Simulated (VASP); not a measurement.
Calculation: PBE GGA with spin-orbit coupling, VASP's PBE PAW potentials (set 64) (plane waves; VASP).

The input files of a VASP run:

### INCAR
```
! general
SYSTEM        = SrTe
PREC          = Accurate
ENCUT         = 300
LREAL         = .FALSE.
LASPH         = .TRUE.

! electronic loop
EDIFF         = 1E-6
NELM          = 100
ALGO          = Normal
LMAXMIX       = 4

! smearing
ISMEAR        = 0
SIGMA         = 0.01

! functional
GGA           = PE
GGA_COMPAT    = .FALSE.

! spin
MAGMOM        = 0.0 0.0 0.0 0.0 0.0 0.0
LSORBIT       = .TRUE.
LNONCOLLINEAR = .TRUE.

! ions
ISIF          = 2

! output
LWAVE         = .FALSE.
LCHARG        = .FALSE.
LORBIT        = 11
```

**KPOINTS**
```
Automatic mesh
0
G
  9 9 9
0 0 0
```

### POSCAR
```
SrTe
1
    0.0000000000     3.3944270000     3.3944270000
    3.3944270000     0.0000000000     3.3944270000
    3.3944270000     3.3944270000     0.0000000000
Sr Te
1 1
Direct
  0.0000000000   0.0000000000   0.0000000000
  0.5000000000   0.5000000000   0.5000000000
```

POTCAR, in this order: Sr_sv Te (PBE.64 set). Program: vasp_ncl.

Problem. Estimate the energy per atom (σ→0).

Solution. 
- energy per atom (σ→0) = -4.220 eV/atom

### OSZICAR
```
...
DAV:   8    -0.843983499085E+01   -0.10753E-01   -0.43937E-02  2208   0.151E+00    0.414E-01
DAV:   9    -0.843957833644E+01    0.25665E-03   -0.94976E-03  2384   0.482E-01    0.191E-01
DAV:  10    -0.843988325162E+01   -0.30492E-03   -0.56112E-04  2264   0.140E-01    0.107E-01
DAV:  11    -0.844009206575E+01   -0.20881E-03   -0.11823E-04  2080   0.818E-02    0.357E-02
DAV:  12    -0.844013180067E+01   -0.39735E-04   -0.25643E-05  2168   0.318E-02    0.154E-02
DAV:  13    -0.844013938029E+01   -0.75796E-05   -0.63336E-06  1824   0.160E-02    0.126E-02
DAV:  14    -0.844013916200E+01    0.21830E-06   -0.11058E-06  1888   0.705E-03
   1 F= -.84401392E+01 E0= -.84401392E+01  d E =-.279754-128  mag=     0.0000     0.0000     0.0000
```

The structure comes from a computed database's SrTe entry; how it stands against other phases isn't given here. The cell was not relaxed at this level. The run is one of a series of settings (GGA_COMPAT = .FALSE., LNONCOLLINEAR = .TRUE., LSORBIT = .TRUE., MAGMOM = 0.0 0.0 0.0 0.0 0.0 0.0, program vasp_ncl against the base run), some of them coarse on purpose.
